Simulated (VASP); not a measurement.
# SiNi: structure and properties in VASP, part 2 of 5

Aim: relax SiNi with r2SCAN, compute its properties on that cell and hold them against experiment. The start is a cell from a database of measured crystal structures.

VASP 6.6.1; r2SCAN, spin-polarised from a ferromagnetic start; plane waves and PAW (Si, Ni).

Still holding for the runs below: The k-mesh is coarse for a metal.

So far. Step 2 (Full relaxation (r2SCAN)): It ends with a largest force of 0.006 eV/Å and a pressure of 0.00 GPa. The volume lies -1.7 % from that of the database's start, which holds the thermal and zero-point expansion of its experiment. The relaxed cell has a, b, c = 5.097, 3.340, 5.584 Å (conventional setting).

## (3) Second relaxation

A relaxation keeps the plane waves of the cell it began with, so it is repeated from the new cell, on a basis made for it.

INCAR reads:

```
SYSTEM = SiNi
PREC = Accurate
ENCUT = 400
EDIFF = 1E-06
NELM = 100
ISMEAR = 0
SIGMA = 0.05
LREAL = .FALSE.
ALGO = Normal
METAGGA = R2SCAN
LASPH = .TRUE.
NBANDS = 43
ISPIN = 2
MAGMOM = 0 0 0 0 1 1 1 1
LMAXMIX = 4
LORBIT = 11
LWAVE = .FALSE.
LCHARG = .FALSE.
KPAR = 4
IBRION = 2
NSW = 60
ISIF = 3
EDIFFG = -0.01
```

POSCAR reads:

```
SiNi
1.0
    5.0966215372      0.0000000000      0.0000000000
    0.0000000000      3.3403988186      0.0000000000
    0.0000000000      0.0000000000      5.5841039755
Si Ni
4 4
Direct
    0.3210713735      0.7500000000      0.0830357569
    0.1789286265      0.2500000000      0.5830357569
    0.8210713735      0.7500000000      0.4169642431
    0.6789286265      0.2500000000      0.9169642431
    0.0076960103      0.2500000000      0.1892647075
    0.4923039897      0.7500000000      0.6892647075
    0.5076960103      0.2500000000      0.3107352925
    0.9923039897      0.7500000000      0.8107352925
```

KPOINTS reads:

```
Automatic mesh
0
Gamma
5 7 4
0 0 0
```

PAW data sets: Si and Ni (PBE family, release 64).

Run with:

```bash
$ mpirun -np 4 vasp_std
```

The log of the run:

```text
[banner, memory and clock lines left out]
running    4 mpi-ranks, on    1 nodes
 distrk:  each k-point on    1 cores,    4 groups
 distr:  one band on    1 cores,    1 groups

 POSCAR found type information on POSCAR SiNi
 POSCAR found :  2 types and       8 ions
 [... a notice as in an earlier step ...]

 LDA part: xc-table for (None), standard interpolation
 POSCAR, INCAR and KPOINTS ok, starting setup
 FFT: planning ... GRIDC
 FFT: planning ... GRID_SOFT
 FFT: planning ... GRID
 WAVECAR not read
 entering main loop
       N       E                     dE             d eps       ncg     rms          rms(c)
DAV:   1     0.297681120507E+03    0.29768E+03   -0.20595E+04  6192   0.131E+03
DAV:   2    -0.696285563991E+02   -0.36731E+03   -0.34564E+03  6211   0.309E+02
DAV:   3    -0.986796848005E+02   -0.29051E+02   -0.27864E+02  7004   0.103E+02
DAV:   4    -0.994815880956E+02   -0.80190E+00   -0.79746E+00  7409   0.164E+01
DAV:   5    -0.995050925994E+02   -0.23505E-01   -0.23496E-01  7700   0.260E+00    0.294E+01
DAV:   6    -0.101408699686E+03   -0.19036E+01   -0.98035E+01  7048   0.152E+02    0.363E+01
DAV:   7    -0.865049463595E+02    0.14904E+02   -0.31343E+01  7352   0.906E+01    0.721E+00
DAV:   8    -0.867625920530E+02   -0.25765E+00   -0.41703E+00  8841   0.187E+01    0.503E+00
DAV:   9    -0.867035668128E+02    0.59025E-01   -0.46621E-01  7959   0.791E+00    0.141E+00
DAV:  10    -0.867114454624E+02   -0.78786E-02   -0.31239E-02  8682   0.196E+00    0.627E-01
DAV:  11    -0.867126601821E+02   -0.12147E-02   -0.42196E-03  8303   0.574E-01    0.294E-01
DAV:  12    -0.867131196778E+02   -0.45950E-03   -0.12263E-03  7347   0.359E-01    0.149E-01
DAV:  13    -0.867131950820E+02   -0.75404E-04   -0.19856E-04  7602   0.125E-01    0.641E-02
DAV:  14    -0.867132103287E+02   -0.15247E-04   -0.29815E-05  6954   0.380E-02    0.167E-02
DAV:  15    -0.867132136141E+02   -0.32854E-05   -0.70326E-06  7006   0.190E-02    0.461E-03
DAV:  16    -0.867132142917E+02   -0.67760E-06   -0.81729E-07  3598   0.797E-03
   1 F= -.86713214E+02 E0= -.86712281E+02  d E =-.867132E+02  mag=    -0.0001
 curvature:   0.00 expect dE= 0.000E+00 dE for cont linesearch  0.000E+00
 trial: gam= 0.00000 g(F)=  0.953E-05 g(S)=  0.120E-03 ort = 0.000E+00 (trialstep = 0.100E+01)
 search vector abs. value=  0.129E-03
 bond charge predicted
       N       E                     dE             d eps       ncg     rms          rms(c)
DAV:   1    -0.867148035063E+02   -0.15899E-02   -0.13754E-02  7145   0.140E+00    0.368E-01
DAV:   2    -0.867162938746E+02   -0.14904E-02   -0.17427E-02  7119   0.212E+00    0.445E-01
DAV:   3    -0.867132577592E+02    0.30361E-02   -0.65122E-03  7088   0.135E+00    0.612E-02
DAV:   4    -0.867132713780E+02   -0.13619E-04   -0.24140E-04  6563   0.781E-02    0.245E-02
DAV:   5    -0.867132626772E+02    0.87008E-05   -0.14621E-05  8070   0.502E-02    0.829E-03
DAV:   6    -0.867132620050E+02    0.67214E-06   -0.28803E-06  5769   0.968E-03
   2 F= -.86713262E+02 E0= -.86712262E+02  d E =-.477134E-04  mag=     0.0000
[...]
3 F= -.86713260E+02 E0= -.86712274E+02  d E =-.454692E-04  mag=     0.0000
[...]
4 F= -.86713260E+02 E0= -.86712286E+02  d E =-.456396E-04  mag=    -0.0000
 curvature:  -0.32 expect dE=-0.580E-04 dE for cont linesearch -0.124E-04
 ZBRENT: bisectioning
 opt :   0.3192  next Energy=   -86.713294 (dE=-0.801E-04)
 bond charge predicted
       N       E                     dE             d eps       ncg     rms          rms(c)
DAV:   1    -0.867134084594E+02   -0.14797E-03   -0.13847E-03  7120   0.441E-01    0.118E-01
DAV:   2    -0.867135556359E+02   -0.14718E-03   -0.17873E-03  7125   0.677E-01    0.143E-01
DAV:   3    -0.867132470152E+02    0.30862E-03   -0.66693E-04  7061   0.433E-01    0.199E-02
DAV:   4    -0.867132463266E+02    0.68855E-06   -0.23815E-05  6555   0.257E-02    0.725E-03
DAV:   5    -0.867132459253E+02    0.40138E-06   -0.10805E-06  3869   0.145E-02
   5 F= -.86713246E+02 E0= -.86712292E+02  d E =-.316336E-04  mag=    -0.0000
 curvature:  -0.89 expect dE=-0.359E-04 dE for cont linesearch -0.114E-04
 trial: gam=-0.00178 g(F)=  0.115E-04 g(S)=  0.289E-04 ort = 0.406E-04 (trialstep = 0.864E+00)
 search vector abs. value=  0.402E-04
 reached required accuracy - stopping structural energy minimisation
```

Elapsed: 4.4 min, on 4 MPI ranks of Intel Xeon Platinum 8559C (Emerald Rapids), shared host; peak memory 1.2 GiB.

OUTCAR, selected parts (step 3):

```text
  LATTYP: Found a simple orthorhombic cell.
 ALAT       =     3.3403988186
 B/A-ratio  =     1.5257524068
 C/A-ratio  =     1.6716878070

 Found     36 irreducible k-points:

   dimension x,y,z NGX =    36 NGY =   24 NGZ =   36
   dimension x,y,z NGXF=    72 NGYF=   48 NGZF=   72

   ENCUT  =  400.0 eV  29.40 Ry    5.42 a.u.   8.31  5.45  9.11*2*pi/ulx,y,z

   NELECT =      56.0000    total number of electrons

 E-fermi :  10.5856

 spin component 1
 k-point     1 :       0.0000    0.0000    0.0000
  band No.  band energies     occupation
    ...
     24       8.5439      1.00000
     25       8.5594      1.00000
     26       9.3741      1.00000
     27       9.3798      1.00000
     28       9.5953      1.00000
     29      11.3061      0.00000
     30      12.0969      0.00000
     31      14.1492      0.00000
     32      14.7457      0.00000
     33      15.0755      0.00000
    ...

 k-point     2 :       0.2000    0.0000    0.0000
  band No.  band energies     occupation
    ...
     24       8.5021      1.00000
     25       8.5481      1.00000
     26       9.0739      1.00000
     27       9.8345      1.00000
     28       9.9495      1.00000
     29      12.4331      0.00000
     30      12.5576      0.00000
     31      13.6836      0.00000
     32      14.9995      0.00000
     33      15.0511      0.00000
    ...

 k-point     3 :       0.4000    0.0000    0.0000
  band No.  band energies     occupation
    ...
     22       8.0747      1.00000
     23       8.4532      1.00000
     24       8.5159      1.00000
     25       8.5338      1.00000
     26       8.7228      1.00000
     27      10.9034      0.00000
     28      11.0904      0.00000
     29      12.4440      0.00000
     30      12.6396      0.00000
     31      14.5780      0.00000
    ...

 k-point     4 :       0.0000    0.1429    0.0000
  band No.  band energies     occupation
    ...
     24       8.5097      1.00000
     25       8.8625      1.00000
     26       9.0656      1.00000
     27       9.4272      1.00000
     28       9.6754      1.00000
     29      11.2766      0.00000
     30      12.2895      0.00000
     31      12.3769      0.00000
     32      13.2004      0.00000
     33      14.7363      0.00000
    ...

  Total       -0.0147733      0.0552791     -0.0389124     -0.0000000      0.0000000      0.0000000
  in kB       -0.2490723      0.9319863     -0.6560502     -0.0000000      0.0000000      0.0000000
  external PRESSURE =       0.0089546 kB  Pullay stress =       0.0000000 kB

  energy-cutoff  :      400.00
  volume of cell :       95.03
      direct lattice vectors                 reciprocal lattice vectors
     5.095806538  0.000000000  0.000000000     0.196239789  0.000000000  0.000000000
     0.000000000  3.340334789  0.000000000     0.000000000  0.299371190  0.000000000
     0.000000000  0.000000000  5.582886878     0.000000000  0.000000000  0.179118800

 POSITION                                       TOTAL-FORCE (eV/Angst)
 -----------------------------------------------------------------------------------
      1.63622      2.50525      0.46359         0.006189     -0.000000      0.002401
      0.91168      0.83508      3.25503        -0.006189     -0.000000      0.002401
      4.18412      2.50525      2.32785         0.006189     -0.000000     -0.002401
      3.45959      0.83508      5.11930        -0.006189      0.000000     -0.002401
      0.03924      0.83508      1.05662         0.002394      0.000000     -0.003133
      2.50867      2.50525      3.84806        -0.002394     -0.000000     -0.003133
      2.58714      0.83508      1.73483         0.002394     -0.000000      0.003133
      5.05657      2.50525      4.52627        -0.002394     -0.000000      0.003133
 -----------------------------------------------------------------------------------
    total drift:                                0.000000     -0.000000     -0.000000

  FREE ENERGIE OF THE ION-ELECTRON SYSTEM (eV)
  ---------------------------------------------------
  free  energy   TOTEN  =       -86.7132459253 eV

  energy  without entropy=      -86.7113382003  energy(sigma->0) =      -86.71229206

 total charge
# of ion       s       p       d       tot
------------------------------------------
    1        0.753   0.880   0.000   1.633
    2        0.753   0.880   0.000   1.633
    3        0.753   0.880   0.000   1.633
    4        0.753   0.880   0.000   1.633
    5        0.524   0.695   8.463   9.683
    6        0.524   0.695   8.463   9.683
    7        0.524   0.695   8.463   9.683
    8        0.524   0.695   8.463   9.683
--------------------------------------------------
tot          5.111   6.300  33.854  45.264

 magnetization (x)
# of ion       s       p       d       tot
------------------------------------------
    1        0.000   0.000   0.000   0.000
    2        0.000   0.000   0.000   0.000
    3        0.000   0.000   0.000   0.000
    4        0.000   0.000   0.000   0.000
    5       -0.000  -0.000   0.000  -0.000
    6       -0.000  -0.000   0.000  -0.000
    7       -0.000  -0.000   0.000  -0.000
    8       -0.000  -0.000   0.000  -0.000
--------------------------------------------------
tot          0.000   0.000   0.000   0.000

[... 5 parts as in an earlier step ...]

[... 5 further parts left out ...]
```

CONTCAR:

```
SiNi
   1.00000000000000
     5.0958065375375359    0.0000000000000000    0.0000000000000000
     0.0000000000000000    3.3403347885256887    0.0000000000000000
     0.0000000000000000    0.0000000000000000    5.5828868782497372
  Si              Ni
     4     4
Direct
     0.3210913218263656    0.7500000000000000    0.0830376569747535
     0.1789086781736345    0.2500000000000000    0.5830376569747535
     0.8210913218263656    0.7500000000000000    0.4169623430252465
     0.6789086781736344    0.2500000000000000    0.9169623430252465
     0.0077000756519241    0.2500000000000000    0.1892596210007591
     0.4922999243480759    0.7500000000000000    0.6892596210007591
     0.5077000756519241    0.2500000000000000    0.3107403789992410
     0.9922999243480759    0.7500000000000000    0.8107403789992409
```

Little changed from the start: no atom moved by 0.005 Å and no cell edge by 0.1 %.

Numbers from this step:

```yaml
free_energy_toten: -86.7132 eV
energy_at_zero_smearing: -86.7123 eV
fermi_energy: 10.59 eV
pressure: 8.95e-4 GPa
scf_cycles_over_all_ionic_steps: 36
```

It ends with a largest force of 0.007 eV/Å and a pressure of 0.00 GPa. The volume moved by only 0.04 %, so the volume is settled.

[end of part 2 of 5]

[Lines on the potential files, build, host, timing and source positions are cut from VASP's logs without a mark.]

[Logs are printed without paths, hosts, clocks, repeated set-up lines and the standing remarks that a program may print on its own settings, such as how far it seeks lower states.]

[Hosts, paths, dates, database ids (printed as entryN), source tags and the programs' standing remarks are cut or masked in the printed files.]

[A measured line is paired with the nearest computed mode of its activity, which favours agreement.]

[In band tables of VASP the shares of atoms and orbitals are scaled to a sum of 1 inside the atoms' spheres.]
